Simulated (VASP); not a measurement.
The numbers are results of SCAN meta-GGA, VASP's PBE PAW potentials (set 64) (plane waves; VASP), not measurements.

VASP input:

**INCAR**
```
ALGO = Normal
LWAVE = .FALSE.
EDIFF = 1E-6   ! SCF stop (eV)
IBRION = 2   ! conjugate gradients
SIGMA = 0.1   ! width (eV)
EDIFFG = -0.02
LREAL = .FALSE.   ! projection in real space or not
NSW = 60
LMIXTAU = .TRUE.
SYSTEM = Mg2Sn
NELM = 100   ! most electronic steps
LASPH = .TRUE.   ! aspherical one-centre terms
ISMEAR = 1
LMAXMIX = 4
METAGGA = SCAN
ENCUT = 520
PREC = Accurate
ISIF = 3   ! ions, shape and volume
LCHARG = .FALSE.
```

KPOINTS:
```
Automatic mesh
0
Gamma
7 7 7
0 0 0
```

### POSCAR
```
Mg2Sn
1.0
  0.0000000000   3.3722823566   3.3722823566
  3.3722823566   0.0000000000   3.3722823566
  3.3722823566   3.3722823566   0.0000000000
Mg Sn
2 1
direct
  0.2500000000   0.2500000000   0.2500000000
  0.7500000000   0.7500000000   0.7500000000
  0.0000000000   0.0000000000   0.0000000000
```

POTCAR, in this order: Mg Sn_d (PBE.64 set). Program: vasp_std.

The run wrote:

### OSZICAR
```
       N       E                     dE             d eps       ncg     rms          rms(c)
DAV:   1     0.516358975843E+02    0.51636E+02   -0.88359E+03   525   0.148E+03
DAV:   2    -0.414934713708E+02   -0.93129E+02   -0.90904E+02   520   0.321E+02
DAV:   3    -0.487730402037E+02   -0.72796E+01   -0.71315E+01   668   0.893E+01
DAV:   4    -0.489571270321E+02   -0.18409E+00   -0.18403E+00   590   0.154E+01
DAV:   5    -0.489646417444E+02   -0.75147E-02   -0.75145E-02   709   0.300E+00    0.317E+00
DAV:   6    -0.466699593583E+02    0.22947E+01   -0.67893E-01   555   0.113E+01    0.155E+00
DAV:   7    -0.460662085465E+02    0.60375E+00   -0.95648E-01   620   0.843E+00    0.377E-01
DAV:   8    -0.464778180366E+02   -0.41161E+00   -0.66703E-01   535   0.933E+00    0.470E-01
DAV:   9    -0.464996234177E+02   -0.21805E-01   -0.17009E-02   640   0.174E+00    0.383E-01
DAV:  10    -0.465336547314E+02   -0.34031E-01   -0.16060E-01   520   0.650E+00    0.270E-01
DAV:  11    -0.464959429138E+02    0.37712E-01   -0.43831E-02   520   0.310E+00    0.153E-01
DAV:  12    -0.465151129238E+02   -0.19170E-01   -0.17768E-02   520   0.207E+00    0.124E-01
DAV:  13    -0.465452421120E+02   -0.30129E-01   -0.94427E-02   520   0.321E+00    0.953E-02
DAV:  14    -0.465425630486E+02    0.26791E-02   -0.13490E-02   540   0.152E+00    0.109E-01
DAV:  15    -0.465453906304E+02   -0.28276E-02   -0.83508E-03   525   0.108E+00    0.121E-01
DAV:  16    -0.465447647393E+02    0.62589E-03   -0.45717E-03   530   0.878E-01    0.114E-01
DAV:  17    -0.465450025346E+02   -0.23780E-03   -0.27585E-03   525   0.710E-01    0.115E-01
DAV:  18    -0.465426046318E+02    0.23979E-02   -0.74680E-03   530   0.102E+00    0.736E-02
DAV:  19    -0.465438386572E+02   -0.12340E-02   -0.92374E-03   525   0.139E+00    0.692E-02
DAV:  20    -0.465433846482E+02    0.45401E-03   -0.23467E-04   590   0.180E-01    0.725E-02
DAV:  21    -0.465428977504E+02    0.48690E-03   -0.53474E-04   525   0.234E-01    0.629E-02
DAV:  22    -0.465445554401E+02   -0.16577E-02   -0.92319E-03   530   0.119E+00    0.645E-02
DAV:  23    -0.465455079658E+02   -0.95253E-03   -0.12792E-03   560   0.409E-01    0.858E-02
DAV:  24    -0.465452418825E+02    0.26608E-03   -0.26195E-04   530   0.194E-01    0.774E-02
DAV:  25    -0.465447079729E+02    0.53391E-03   -0.23758E-03   525   0.635E-01    0.621E-02
DAV:  26    -0.465448817059E+02   -0.17373E-03   -0.14074E-03   520   0.419E-01    0.372E-02
DAV:  27    -0.465447864297E+02    0.95276E-04   -0.27383E-04   540   0.207E-01    0.260E-02
DAV:  28    -0.465448047195E+02   -0.18290E-04   -0.85892E-05   530   0.112E-01    0.217E-02
DAV:  29    -0.465448766867E+02   -0.71967E-04   -0.28590E-04   530   0.190E-01    0.194E-02
DAV:  30    -0.465448625024E+02    0.14184E-04   -0.13853E-05   565   0.423E-02    0.157E-02
DAV:  31    -0.465448536879E+02    0.88144E-05   -0.23324E-06   560   0.231E-02    0.150E-02
DAV:  32    -0.465448423744E+02    0.11313E-04   -0.61264E-06   530   0.322E-02    0.945E-03
DAV:  33    -0.465448308392E+02    0.11535E-04   -0.45369E-06   540   0.242E-02    0.702E-03
DAV:  34    -0.465448115179E+02    0.19321E-04   -0.56983E-06   530   0.287E-02    0.354E-03
DAV:  35    -0.465448062875E+02    0.52304E-05   -0.14474E-06   450   0.189E-02    0.220E-03
DAV:  36    -0.465448006104E+02    0.56771E-05   -0.33028E-07   275   0.708E-03    0.705E-04
DAV:  37    -0.465447981633E+02    0.24471E-05   -0.15071E-07   275   0.576E-03    0.332E-04
DAV:  38    -0.465447960786E+02    0.20847E-05   -0.26874E-07   275   0.717E-03    0.314E-04
DAV:  39    -0.465447965195E+02   -0.44092E-06   -0.22289E-07   275   0.658E-03
   1 F= -.46544797E+02 E0= -.46544766E+02  d E =-.465448E+02
       N       E                     dE             d eps       ncg     rms          rms(c)
DAV:   1    -0.465527706614E+02   -0.79746E-02   -0.14978E-01   635   0.682E+00    0.411E-01
DAV:   2    -0.465476453024E+02    0.51254E-02   -0.22399E-02   605   0.244E+00    0.206E-01
DAV:   3    -0.465457261467E+02    0.19192E-02   -0.10731E-02   520   0.113E+00    0.650E-02
DAV:   4    -0.465456557571E+02    0.70390E-04   -0.56111E-03   520   0.930E-01    0.171E-02
DAV:   5    -0.465458952993E+02   -0.23954E-03   -0.49477E-03   520   0.713E-01    0.121E-02
DAV:   6    -0.465453476699E+02    0.54763E-03   -0.27809E-03   520   0.526E-01    0.744E-03
DAV:   7    -0.465453149279E+02    0.32742E-04   -0.22414E-04   520   0.166E-01    0.218E-03
DAV:   8    -0.465452831350E+02    0.31793E-04   -0.16569E-04   520   0.153E-01    0.153E-03
DAV:   9    -0.465452904471E+02   -0.73121E-05   -0.10335E-04   520   0.129E-01    0.794E-04
DAV:  10    -0.465452781935E+02    0.12254E-04   -0.84352E-05   530   0.114E-01    0.977E-04
DAV:  11    -0.465452768640E+02    0.13295E-05   -0.11928E-05   530   0.431E-02    0.628E-04
DAV:  12    -0.465452749451E+02    0.19189E-05   -0.41657E-07   340   0.866E-03    0.702E-05
DAV:  13    -0.465452763126E+02   -0.13676E-05   -0.14067E-07   270   0.535E-03    0.974E-05
DAV:  14    -0.465452765195E+02   -0.20684E-06   -0.19401E-08   275   0.197E-03
   2 F= -.46545277E+02 E0= -.46545272E+02  d E =-.480000E-03
```

OUTCAR:
```
------------------------ aborting loop because EDIFF is reached ----------------------------------------
  FORCE on cell =-STRESS in cart. coord.  units (eV):
  Direction    XX          YY          ZZ          XY          YZ          ZX
  --------------------------------------------------------------------------------------
  Total        0.0081559      0.0081559      0.0081559     -0.0000000      0.0000000      0.0000000
  in kB        0.1714763      0.1714763      0.1714763     -0.0000000      0.0000000      0.0000000
  external PRESSURE =       0.1714763 kB  Pullay stress =       0.0000000 kB
  volume of cell :       76.20
      direct lattice vectors                 reciprocal lattice vectors
    -0.000000000  3.364985425  3.364985425    -0.148589054  0.148589054  0.148589054
     3.364985425 -0.000000000  3.364985425     0.148589054 -0.148589054  0.148589054
     3.364985425  3.364985425 -0.000000000     0.148589054  0.148589054 -0.148589054
 POSITION                                       TOTAL-FORCE (eV/Angst)
 -----------------------------------------------------------------------------------
      1.68249      1.68249      1.68249         0.000000      0.000000      0.000000
      5.04748      5.04748      5.04748        -0.000000     -0.000000     -0.000000
      3.36499      6.72997      3.36499         0.000000     -0.000000     -0.000000
 -----------------------------------------------------------------------------------
    total drift:                                0.000000      0.000000      0.000000
  FREE ENERGIE OF THE ION-ELECTRON SYSTEM (eV)
  ---------------------------------------------------
  free  energy   TOTEN  =       -46.5452765195 eV

  energy  without entropy=      -46.5452639338  energy(sigma->0) =      -46.54527232

 reached required accuracy - stopping structural energy minimisation
```
(Selected blocks of OUTCAR.)

**CONTCAR**
```
Mg2Sn
   1.00000000000000
    -0.0000000000000000    3.3649854253885456    3.3649854253885456
     3.3649854253885456   -0.0000000000000000    3.3649854253885456
     3.3649854253885456    3.3649854253885456   -0.0000000000000000
  Mg              Sn
     2     1
Direct
     0.2500000000000000    0.2500000000000000    0.2500000000000000
     0.7500000000000000    0.7500000000000000    0.7500000000000000
     1.0000000000000000    0.0000000000000000    1.0000000000000000
```

The compound is Mg2Sn in the antifluorite structure. This run relaxes it. Symmetry was kept, so distortions that lower it aren't found. The start is the result of an earlier pass.
